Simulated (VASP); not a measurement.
# TiI2 (P-3m1) in VASP: further runs, part 2 of 2

VASP 6.6.1. The steps go on from the part before.

## (3) Single point, PBEsol

This run uses another cell than the first one, of 28.93 Å³/atom, 0.991 times its volume.

INCAR

```
PREC     = Accurate       # precision mode
ENCUT    = 520            # plane-wave cutoff, eV
EDIFF    = 1E-6           # SCF threshold, eV
ISMEAR   = 0              # smearing method
SIGMA    = 0.1            # smearing width, eV
LREAL    = False          # projectors in reciprocal space
LASPH    = True           # aspherical terms in the spheres
NELM     = 60             # most SCF steps
ALGO     = Normal         # electronic algorithm
ISIF     = 2              # what is computed and relaxed
LWAVE    = False          # write WAVECAR
LCHARG   = True           # write CHGCAR
GGA      = PS             # functional
LELF     = True           # ELF
LVHAR    = True         
NBANDS   = 20             # bands
```

KPOINTS

```
Automatic mesh
0
Gamma
  6 6 4
```

POSCAR

```
TiI2
1.0
    3.7438436598      0.0000000000      0.0000000000
   -1.8719218299      3.2422637172      0.0000000000
    0.0000000000      0.0000000000      7.1509159220
Ti I
1 2
Direct
    0.0000000000      0.0000000000      0.0000000000
    0.3333333333      0.6666666667      0.2462631668
    0.6666666667      0.3333333333      0.7537368332
```

Potentials or basis: VASP PAW PBE potentials, release 64 (Ti_sv, I).

Launch:

```sh
cat potpaw_PBE.64/Ti_sv/POTCAR potpaw_PBE.64/I/POTCAR > POTCAR
mpirun -np 1 vasp_std > vasp.out
```

OUTCAR:

```text
PREC = Accurate
   ENCUT = 520
   EDIFF = 1E-6
   ISMEAR = 0
   LREAL = False
   LASPH = True
   NELM = 60
   ISIF = 2
   GGA = PS

 ion  position               nearest neighbor table
   1  0.000  0.000  0.000-   2 2.79   3 2.79   3 2.79   2 2.79   3 2.79   2 2.79
   2  0.333  0.667  0.246-   1 2.79   1 2.79   1 2.79
   3  0.667  0.333  0.754-   1 2.79   1 2.79   1 2.79

  LATTYP: Found a hexagonal cell.
 ALAT       =     3.7438436598
 C/A-ratio  =     1.9100466183

  Lattice vectors:

 A1 = (   3.7438436598,   0.0000000000,   0.0000000000)
 A2 = (  -1.8719218299,   3.2422637172,   0.0000000000)
 A3 = (   0.0000000000,   0.0000000000,   7.1509159220)

Analysis of symmetry for initial positions (statically):
=====================================================================
 Subroutine PRICEL returns:
 Original cell was already a primitive cell.

 Routine SETGRP: Setting up the symmetry group for a
 hexagonal supercell.

 Subroutine GETGRP returns: Found 12 space group operations
 (whereof 12 operations were pure point group operations)
 out of a pool of 24 trial point group operations.

The static configuration has the point symmetry D_3d.

Analysis of symmetry for dynamics (positions and initial velocities):
=====================================================================
 Subroutine PRICEL returns:
 Original cell was already a primitive cell.

 Routine SETGRP: Setting up the symmetry group for a
 hexagonal supercell.

 Subroutine GETGRP returns: Found 12 space group operations
 (whereof 12 operations were pure point group operations)
 out of a pool of 24 trial point group operations.

The dynamic configuration has the point symmetry D_3d.

 Subroutine INISYM returns: Found 12 space group operations
 (whereof 12 operations are pure point group operations),
 and found     1 'primitive' translations

----------------------------------------------------------------------------------------

                                     Primitive cell

  volume of cell :      86.8016

  direct lattice vectors                    reciprocal lattice vectors
     3.743843660  0.000000000  0.000000000     0.267105171  0.154213242  0.000000000
    -1.871921830  3.242263717  0.000000000     0.000000000  0.308426484  0.000000000
     0.000000000  0.000000000  7.150915922     0.000000000  0.000000000  0.139842226

  length of vectors
     3.743843660  3.743843660  7.150915922     0.308426484  0.308426484  0.139842226

  position of ions in fractional coordinates (direct lattice)
     0.000000000  0.000000000  0.000000000
     0.333333333  0.666666667  0.246263167
     0.666666667  0.333333333  0.753736833

  ion indices of the primitive-cell ions
   primitive index   ion index
                 1           1
                 2           2
                 3           3

----------------------------------------------------------------------------------------

 KPOINTS: Automatic mesh

Automatic generation of k-mesh.
 Grid dimensions read from file:
 generate k-points for:    6    6    4

 Generating k-lattice:

  Cartesian coordinates                     Fractional coordinates (reciprocal lattice)
     0.044517528  0.025702207  0.000000000     0.166666667  0.000000000  0.000000000
     0.000000000  0.051404414  0.000000000     0.000000000  0.166666667  0.000000000
     0.000000000  0.000000000  0.034960556     0.000000000  0.000000000  0.250000000

  Length of vectors
     0.051404414  0.051404414  0.034960556

  Shift w.r.t. Gamma in fractional coordinates (k-lattice)
     0.000000000  0.000000000  0.000000000

 Subroutine IBZKPT returns following result:
 ===========================================

 Found     24 irreducible k-points:

 Following reciprocal coordinates:
            Coordinates               Weight
  0.000000  0.000000  0.000000      1.000000
  0.166667 -0.000000  0.000000      6.000000
  0.333333 -0.000000  0.000000      6.000000
  0.500000 -0.000000  0.000000      3.000000
  0.166667  0.166667  0.000000      6.000000
  0.333333  0.166667  0.000000     12.000000
[... 16 lines left out ...]
  0.333333  0.166667  0.500000     12.000000
  0.333333  0.333333  0.500000      2.000000
   k-points           NKPTS =     24   k-points in BZ     NKDIM =     24   number of bands    NBANDS=     20
   number of dos      NEDOS =    301   number of ions     NIONS =      3
   total plane-waves  NPLWV =  42336
   dimension x,y,z NGX =    28 NGY =   28 NGZ =   54
   dimension x,y,z NGXF=    56 NGYF=   56 NGZF=  108
   ions per type =               1   2
   NGX,Y,Z   is equivalent  to a cutoff of  12.43, 12.43, 12.55 a.u.
   NGXF,Y,Z  is equivalent  to a cutoff of  24.87, 24.87, 25.11 a.u.
 SYSTEM =  unknown system
   PREC   = accura    normal or accurate (medium, high low for compatibility)
   ISTART =      0    job   : 0-new  1-cont  2-samecut
   ICHARG =      2    charge: 1-file 2-atom 10-const
   ISPIN  =      1    spin polarized calculation?
   LNONCOLLINEAR =      F non collinear calculations
   LSORBIT =      F    spin-orbit coupling
   LASPH  =      T    aspherical Exc in radial PAW
   ENCUT  =  520.0 eV  38.22 Ry    6.18 a.u.   6.96  6.96 13.30*2*pi/ulx,y,z
   NELM   =     60;   NELMIN=  2; NELMDL= -5     # of ELM steps
   EDIFF  = 0.1E-05   stopping-criterion for ELM
   LREAL  =      F    real-space projection
   EDIFFG = 0.1E-04   stopping-criterion for IOM
   NSW    =      0    number of steps for IOM
   IBRION =     -1    ionic relax: 0-MD 1-quasi-New 2-CG
   NFREE  =      0    steps in history (QN), initial steepest desc. (CG)
   ISIF   =      2    stress and relaxation
   ISYM   =      2    0-nonsym 1-usesym 2-fastsym
   POTIM  = 0.5000    time-step for ionic-motion
   TEBEG  =    0.0;   TEEND  =   0.0 temperature during run
   PSTRESS=    0.0 pullay stress
   NELECT =      26.0000    total number of electrons
   NUPDOWN=      -1.0000    fix difference up-down
   EMIN   =  10.00;   EMAX   =-10.00  energy-range for DOS
   EFERMI =   0.00;   METHOD = LEGACY
   ISMEAR =     0;   SIGMA  =   0.10  broadening in eV -4-tet -1-fermi 0-gaus
   EFERMI_NEDOS =   21; number of points for ismear=-14 and -15
   IALGO  =     38    algorithm
   IMIX   =      4    mixing-type and parameters
     AMIX     =   0.40;   BMIX     =  1.00
     AMIX_MAG =   1.60;   BMIX_MAG =  1.00
  volume/ion in A,a.u.               =      28.93       195.26
  Fermi-wavevector in a.u.,A,eV,Ry     =   1.095360  2.069929 16.324441  1.199813
  Thomas-Fermi vector in A             =   2.231682
   LORBIT       =      0    0 simple, 1 ext, 2 COOP (PROOUT), +10 PAW based schemes
   GGA     = PS    functional components
   LHFCALC =     F    Hartree Fock is set to
   AEXX    =    0.0000 exact exchange contribution
   IVDW    =     0    specifies the selected vdW correction
   LEPSILON=     F    determine dielectric tensor
   LRPA    =     F    only Hartree local field effects (RPA)
 non-spin polarized calculation
 Gauss-broadening in eV      SIGMA  =   0.10
  energy-cutoff  :      520.00
  volume of cell :       86.80
 maximum number of plane-waves:      2352
   NGX = 13   NGY = 13   NGZ = 27

 number of electron      25.9999993 magnetization

 Free energy of the ion-electron system (eV)
  ---------------------------------------------------
  ext. energy  EPLUGINS =         0.00000000
  ---------------------------------------------------
  free energy    TOTEN  =       -13.83188865 eV

  energy without entropy =      -13.82171552  energy(sigma->0) =      -13.82680208

 E-fermi :   7.0373     XC(G=0):  -9.5492

 val. band max:        7.0270828730   @ k =   0.1667   0.1667   0.5000
 cond. band min:       7.1419886072   @ k =   0.1667   0.1667   0.2500
 fundamental gap:      0.1149057342
 Fermi energy:         7.0373277733

 k-point     1 :       0.0000    0.0000    0.0000
  band No.  band energies     occupation
      1     -50.3189      2.00000
      2     -26.7369      2.00000
      3     -26.7369      2.00000
      4     -26.6534      2.00000
      5      -8.2049      2.00000
      6      -7.4852      2.00000
[... 12 lines left out ...]
     19      10.6805      0.00000
     20      13.5289      0.00000
[... 507 lines left out ...]
 k-point    24 :       0.3333    0.3333    0.5000
  band No.  band energies     occupation
      1     -50.3148      2.00000
      2     -26.7715      2.00000
      3     -26.7715      2.00000
      4     -26.6397      2.00000
      5      -6.8212      2.00000
      6      -6.8212      2.00000
[... 12 lines left out ...]
     19      11.1864      0.00000
     20      11.6108      0.00000

------------------------ aborting loop because EDIFF is reached ----------------------------------------

  FORCE on cell =-STRESS in cart. coord.  units (eV):
  Direction    XX          YY          ZZ          XY          YZ          ZX
  --------------------------------------------------------------------------------------
  -------------------------------------------------------------------------------------
  Total        0.0289870      0.0289870      0.0455716     -0.0000000      0.0000000      0.0000000
  in kB        0.5350396      0.5350396      0.8411574     -0.0000000      0.0000000      0.0000000
  external PRESSURE =       0.6370789 kB  Pullay stress =       0.0000000 kB

 VOLUME and BASIS-vectors are now :
 -----------------------------------------------------------------------------
  energy-cutoff  :      520.00
  volume of cell :       86.80
      direct lattice vectors                 reciprocal lattice vectors
     3.743843660  0.000000000  0.000000000     0.267105171  0.154213242  0.000000000
    -1.871921830  3.242263717  0.000000000     0.000000000  0.308426484  0.000000000
     0.000000000  0.000000000  7.150915922     0.000000000  0.000000000  0.139842226

 POSITION                                       TOTAL-FORCE (eV/Angst)
 -----------------------------------------------------------------------------------
      0.00000      0.00000      0.00000        -0.000000      0.000000     -0.000000
     -0.00000      2.16151      1.76101         0.000000     -0.000000      0.011272
      1.87192      1.08075      5.38991         0.000000      0.000000     -0.011272
 -----------------------------------------------------------------------------------
    total drift:                               -0.000000      0.000000      0.000000

  FREE ENERGIE OF THE ION-ELECTRON SYSTEM (eV)
  ---------------------------------------------------
  free  energy   TOTEN  =       -13.8318886464 eV

  energy  without entropy=      -13.8217155160  energy(sigma->0) =      -13.82680208
```

It took 37 s on 1 thread of Intel Xeon 6975P-C, shared host; peak memory 0.21 GiB.

Results:

```
Free energy            : -13.8319 eV
Pressure               : 0.1 GPa
Largest force          : 0.011 eV/Å
Band gap on the k mesh : zero (band 13 reaches 7.65 eV, above the bottom of band 14 at 6.98 eV)
```

Forces in eV/Å, atoms in the order of the input:
```
Ti   0.000  0.000  0.000
I    0.000  0.000  0.011
I    0.000  0.000 -0.011
```

Caveat: the PAW data sets were made with another functional, which shifts forces and pressure a little; spin-orbit coupling is left out, which moves the levels of the heavy elements; this functional lacks dispersion, which binds the layers, so the pressure and a relaxed spacing across them are unreliable; semilocal functionals often make such compounds metallic where correlation or magnetic order opens a gap, which also shifts bond lengths.
